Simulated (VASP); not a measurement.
All values below come from PBE GGA, VASP's PBE PAW potentials (set 64) (plane waves; VASP 6.6.1).

VASP ran on this input.

POSCAR:
```
Bi2Te3 bilayer
1
    4.4372024528    -0.0000000000     0.0000000000
   -2.2186012263     3.8427297671     0.0000000000
    0.0000000000     0.0000000000    35.6034887884
Bi Te
4 6
Direct
  0.3333330000   0.6666670000   0.2887930000
  0.0000000000   0.0000000000   0.5905170000
  0.0000000000   0.0000000000   0.4094830000
  0.6666670000   0.3333330000   0.7112070000
  0.0000000000   0.0000000000   0.2375000000
  0.6666670000   0.3333330000   0.3491380000
  0.3333330000   0.6666670000   0.4607760000
  0.6666670000   0.3333330000   0.5392240000
  0.3333330000   0.6666670000   0.6508620000
  0.0000000000   0.0000000000   0.7625000000
```

File KPOINTS:
```
Regular mesh
0
Gamma
  12 12 1
0 0 0
```

**INCAR**
```
NELM=100
PREC=Normal
SYSTEM=Bi2Te3 bilayer
IBRION=2   # conjugate gradients
ALGO=Normal
ISMEAR=0   # Gaussian
LASPH=.TRUE.
NSW=50   # most ionic steps
NELMIN=4
ISIF=4
LREAL=.FALSE.   # projection in real space or not
LMAXMIX=4
LCHARG=.FALSE.
EDIFFG=-0.03   # ionic stop
SIGMA=0.05   # width (eV)
EDIFF=1E-5
GGA=PE   # PBE
ENCUT=400   # plane-wave cut-off (eV)
LWAVE=.TRUE.
```

POTCAR, in this order: Bi_d Te (PBE.64 set). Program: vasp_std.

Unless said otherwise, spin-orbit coupling is left out, though it shifts the bands of the heavy elements here.

**Question.** What does the run give for the energy per atom (σ→0), band gap (on the k-mesh)?

**Answer.** 
energy per atom (σ→0): -3.676 eV/atom
band gap (on the k-mesh): 0.71 eV

OSZICAR:
```
...
DAV:   7    -0.367637018682E+02   -0.23704E-05   -0.26435E-05  1894   0.279E-02
  16 F= -.36763702E+02 E0= -.36763702E+02  d E =-.121217E-02
       N       E                     dE             d eps       ncg     rms          rms(c)
DAV:   1    -0.367637140862E+02   -0.14588E-04   -0.89288E-03  2313   0.325E-01    0.263E-02
DAV:   2    -0.367637370746E+02   -0.22988E-04   -0.35892E-04  2849   0.116E-01    0.173E-02
DAV:   3    -0.367637362975E+02    0.77716E-06   -0.22717E-05  1820   0.385E-02    0.870E-03
DAV:   4    -0.367637341778E+02    0.21196E-05   -0.38743E-06  1562   0.273E-02
  17 F= -.36763734E+02 E0= -.36763734E+02  d E =-.124448E-02
```

The cell is a sheet with vacuum, built from Bi2Te3 (tetradymite).
